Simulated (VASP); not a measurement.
OSZICAR of a VASP run on ZnTe:

### OSZICAR
```
...
DAV:   4    -0.300416370722E+02   -0.46424E-04   -0.37549E-03  1360   0.126E+00    0.279E-01
DAV:   5    -0.300418658010E+02   -0.22873E-03   -0.16280E-03  1288   0.291E-01    0.135E-01
DAV:   6    -0.300419802353E+02   -0.11443E-03   -0.78808E-04  1336   0.465E-01    0.357E-02
DAV:   7    -0.300419872822E+02   -0.70469E-05   -0.92944E-05  1320   0.187E-01
   5 F= -.30041987E+02 E0= -.30041987E+02  d E =-.156187E+00
       N       E                     dE             d eps       ncg     rms          rms(c)
DAV:   1    -0.287245369815E+02    0.13174E+01   -0.76934E+02  1152   0.135E+02    0.481E+00
DAV:   2    -0.301809323291E+02   -0.14564E+01   -0.15128E+01  1328   0.236E+01    0.222E+00
DAV:   3    -0.302006239352E+02   -0.19692E-01   -0.58070E-01  1352   0.955E+00    0.137E+00
DAV:   4    -0.302030409717E+02   -0.24170E-02   -0.57601E-02  1368   0.385E+00    0.102E+00
DAV:   5    -0.302061229684E+02   -0.30820E-02   -0.25975E-02  1288   0.109E+00    0.546E-01
DAV:   6    -0.302070380557E+02   -0.91509E-03   -0.75852E-03  1344   0.161E+00    0.144E-01
DAV:   7    -0.302070454137E+02   -0.73580E-05   -0.89413E-04  1376   0.645E-01    0.638E-02
DAV:   8    -0.302071195415E+02   -0.74128E-04   -0.49600E-04  1264   0.298E-01    0.418E-02
DAV:   9    -0.302071682039E+02   -0.48662E-04   -0.29471E-04  1304   0.248E-01    0.226E-02
DAV:  10    -0.302071989277E+02   -0.30724E-04   -0.41447E-05  1192   0.747E-02    0.117E-02
DAV:  11    -0.302072114432E+02   -0.12516E-04   -0.21438E-05  1008   0.873E-02    0.103E-02
DAV:  12    -0.302072217063E+02   -0.10263E-04   -0.47657E-06   824   0.241E-02    0.697E-03
DAV:  13    -0.302072293581E+02   -0.76518E-05   -0.19641E-06   824   0.306E-02
   6 F= -.30207229E+02 E0= -.30207229E+02  d E =-.321429E+00
       N       E                     dE             d eps       ncg     rms          rms(c)
DAV:   1    -0.302053237666E+02    0.18979E-02   -0.13319E+01  1160   0.145E+01    0.551E-01
DAV:   2    -0.302117924798E+02   -0.64687E-02   -0.68020E-02  1296   0.145E+00    0.188E-01
DAV:   3    -0.302119135869E+02   -0.12111E-03   -0.37782E-03  1384   0.779E-01    0.135E-01
DAV:   4    -0.302119224713E+02   -0.88844E-05   -0.36741E-04  1384   0.438E-01    0.948E-02
DAV:   5    -0.302119650130E+02   -0.42542E-04   -0.17925E-04  1552   0.104E-01    0.375E-02
DAV:   6    -0.302119813271E+02   -0.16314E-04   -0.80144E-05  1256   0.114E-01    0.996E-03
DAV:   7    -0.302119822538E+02   -0.92668E-06   -0.81991E-06   728   0.378E-02
   7 F= -.30211982E+02 E0= -.30211982E+02  d E =-.326182E+00
       N       E                     dE             d eps       ncg     rms          rms(c)
DAV:   1    -0.302127978782E+02   -0.81655E-03   -0.46733E+01  1152   0.275E+01    0.162E+00
DAV:   2    -0.302420633466E+02   -0.29265E-01   -0.33824E-01  1304   0.411E+00    0.462E-01
DAV:   3    -0.302440405620E+02   -0.19772E-02   -0.43057E-02  1408   0.225E+00    0.336E-01
DAV:   4    -0.302438594103E+02    0.18115E-03   -0.35588E-03  1408   0.140E+00    0.208E-01
DAV:   5    -0.302438514037E+02    0.80067E-05   -0.11947E-03  1416   0.295E-01    0.131E-01
DAV:   6    -0.302438757011E+02   -0.24297E-04   -0.71783E-04  1360   0.267E-01    0.484E-02
DAV:   7    -0.302438801442E+02   -0.44431E-05   -0.13542E-04  1456   0.262E-01    0.273E-02
DAV:   8    -0.302438889515E+02   -0.88073E-05   -0.56299E-05  1168   0.529E-02
   8 F= -.30243889E+02 E0= -.30243889E+02  d E =-.319067E-01
       N       E                     dE             d eps       ncg     rms          rms(c)
DAV:   1    -0.302441651105E+02   -0.28497E-03   -0.67129E-01  1152   0.324E+00    0.194E-01
DAV:   2    -0.302445013872E+02   -0.33628E-03   -0.39828E-03  1288   0.357E-01    0.516E-02
DAV:   3    -0.302445201525E+02   -0.18765E-04   -0.42536E-04  1432   0.183E-01    0.381E-02
DAV:   4    -0.302445186906E+02    0.14619E-05   -0.33713E-05  1104   0.133E-01
   9 F= -.30244519E+02 E0= -.30244519E+02  d E =-.325364E-01
       N       E                     dE             d eps       ncg     rms          rms(c)
DAV:   1    -0.302522757235E+02   -0.77556E-02   -0.87579E+00  1168   0.118E+01    0.467E-01
DAV:   2    -0.302568424515E+02   -0.45667E-02   -0.48166E-02  1328   0.112E+00    0.161E-01
DAV:   3    -0.302568859237E+02   -0.43472E-04   -0.17296E-03  1440   0.434E-01    0.134E-01
DAV:   4    -0.302568959551E+02   -0.10031E-04   -0.18207E-04  1472   0.321E-01    0.866E-02
DAV:   5    -0.302569130490E+02   -0.17094E-04   -0.91220E-05  1336   0.745E-02    0.307E-02
DAV:   6    -0.302569231284E+02   -0.10079E-04   -0.42036E-05  1128   0.613E-02    0.975E-03
DAV:   7    -0.302569238413E+02   -0.71289E-06   -0.46102E-06   752   0.341E-02
  10 F= -.30256924E+02 E0= -.30256924E+02  d E =-.124052E-01
       N       E                     dE             d eps       ncg     rms          rms(c)
DAV:   1    -0.302563191728E+02    0.60396E-03   -0.93154E+00  1168   0.121E+01    0.483E-01
DAV:   2    -0.302612103335E+02   -0.48912E-02   -0.51475E-02  1328   0.119E+00    0.167E-01
DAV:   3    -0.302612654861E+02   -0.55153E-04   -0.19947E-03  1440   0.487E-01    0.138E-01
DAV:   4    -0.302612776737E+02   -0.12188E-04   -0.20475E-04  1472   0.341E-01    0.908E-02
DAV:   5    -0.302612991511E+02   -0.21477E-04   -0.10252E-04  1376   0.734E-02    0.325E-02
DAV:   6    -0.302613100881E+02   -0.10937E-04   -0.49495E-05  1128   0.839E-02    0.957E-03
DAV:   7    -0.302613109247E+02   -0.83657E-06   -0.50975E-06   760   0.382E-02
  11 F= -.30261311E+02 E0= -.30261311E+02  d E =-.167922E-01
       N       E                     dE             d eps       ncg     rms          rms(c)
DAV:   1    -0.302664811822E+02   -0.51711E-02   -0.14045E+01  1160   0.150E+01    0.386E-01
DAV:   2    -0.302720132850E+02   -0.55321E-02   -0.56788E-02  1336   0.122E+00    0.185E-01
DAV:   3    -0.302720286983E+02   -0.15413E-04   -0.14699E-03  1400   0.293E-01    0.133E-01
DAV:   4    -0.302720344407E+02   -0.57424E-05   -0.12810E-04  1344   0.192E-01    0.854E-02
DAV:   5    -0.302720468920E+02   -0.12451E-04   -0.13154E-04  1320   0.738E-02    0.234E-02
DAV:   6    -0.302720470816E+02   -0.18961E-06   -0.19470E-05   824   0.575E-02
  12 F= -.30272047E+02 E0= -.30272047E+02  d E =-.107362E-01
       N       E                     dE             d eps       ncg     rms          rms(c)
DAV:   1    -0.302704101615E+02    0.16367E-02   -0.15872E+01  1168   0.160E+01    0.418E-01
DAV:   2    -0.302767477822E+02   -0.63376E-02   -0.65046E-02  1336   0.132E+00    0.196E-01
DAV:   3    -0.302767642492E+02   -0.16467E-04   -0.17108E-03  1400   0.320E-01    0.139E-01
DAV:   4    -0.302767699113E+02   -0.56621E-05   -0.15744E-04  1368   0.234E-01    0.898E-02
DAV:   5    -0.302767857446E+02   -0.15833E-04   -0.14771E-04  1328   0.810E-02    0.248E-02
DAV:   6    -0.302767883579E+02   -0.26134E-05   -0.21479E-05   832   0.599E-02
  13 F= -.30276788E+02 E0= -.30276788E+02  d E =-.154774E-01
       N       E                     dE             d eps       ncg     rms          rms(c)
DAV:   1    -0.302747491313E+02    0.20366E-02   -0.29634E+00  1152   0.691E+00    0.519E-01
DAV:   2    -0.302796374486E+02   -0.48883E-02   -0.55121E-02  1272   0.116E+00    0.153E-01
DAV:   3    -0.302796920912E+02   -0.54643E-04   -0.26087E-03  1392   0.350E-01    0.130E-01
DAV:   4    -0.302796905891E+02    0.15021E-05   -0.22945E-04  1504   0.328E-01    0.728E-02
DAV:   5    -0.302796938065E+02   -0.32174E-05   -0.76204E-05  1344   0.470E-02
  14 F= -.30279694E+02 E0= -.30279694E+02  d E =-.290545E-02
       N       E                     dE             d eps       ncg     rms          rms(c)
DAV:   1    -0.302797270688E+02   -0.36480E-04   -0.13877E-01  1152   0.149E+00    0.113E-01
DAV:   2    -0.302799737179E+02   -0.24665E-03   -0.27223E-03  1280   0.242E-01    0.348E-02
DAV:   3    -0.302799742060E+02   -0.48811E-06   -0.10452E-04  1384   0.712E-02    0.303E-02
DAV:   4    -0.302799742343E+02   -0.28305E-07   -0.78447E-06   776   0.651E-02
  15 F= -.30279974E+02 E0= -.30279974E+02  d E =-.318588E-02
       N       E                     dE             d eps       ncg     rms          rms(c)
DAV:   1    -0.302801720331E+02   -0.19783E-03   -0.17664E+00  1152   0.535E+00    0.203E-01
DAV:   2    -0.302814276059E+02   -0.12556E-02   -0.13690E-02  1320   0.455E-01    0.807E-02
DAV:   3    -0.302814236375E+02    0.39684E-05   -0.31201E-04  1392   0.112E-01    0.651E-02
DAV:   4    -0.302814186234E+02    0.50142E-05   -0.30789E-05  1008   0.116E-01
  16 F= -.30281419E+02 E0= -.30281419E+02  d E =-.144439E-02
       N       E                     dE             d eps       ncg     rms          rms(c)
DAV:   1    -0.302814478055E+02   -0.24168E-04   -0.73779E-02  1160   0.109E+00    0.426E-02
DAV:   2    -0.302814986401E+02   -0.50835E-04   -0.56874E-04  1344   0.111E-01    0.187E-02
DAV:   3    -0.302814986939E+02   -0.53784E-07   -0.16664E-05   816   0.621E-02    0.126E-02
DAV:   4    -0.302814992600E+02   -0.56612E-06   -0.44048E-06   744   0.251E-02
  17 F= -.30281499E+02 E0= -.30281499E+02  d E =-.152503E-02
       N       E                     dE             d eps       ncg     rms          rms(c)
DAV:   1    -0.302815367518E+02   -0.38058E-04   -0.10561E+00  1168   0.406E+00    0.177E-01
DAV:   2    -0.302819653519E+02   -0.42860E-03   -0.44737E-03  1328   0.308E-01    0.380E-02
DAV:   3    -0.302819758838E+02   -0.10532E-04   -0.15974E-04  1344   0.976E-02    0.285E-02
DAV:   4    -0.302819754669E+02    0.41688E-06   -0.13314E-05   760   0.105E-01
  18 F= -.30281975E+02 E0= -.30281975E+02  d E =-.476207E-03
```

Task: Which electronic solver shows in the log?

Result: It is blocked Davidson (ALGO = Normal, or the opening steps of other solvers). The INCAR had ALGO = Normal.

Task: Can the final energy be trusted as converged?

Result: Self-consistency was reached. It stopped with EDIFF = 1E-5, NELM = 100, NSW = 50 and EDIFFG = -0.03 after 18 ionic steps (PBE GGA, plane waves, VASP's PBE PAW potentials (set 64)).

The cell is a thin slab with vacuum, built from ZnTe (zinc blende): (110) face.
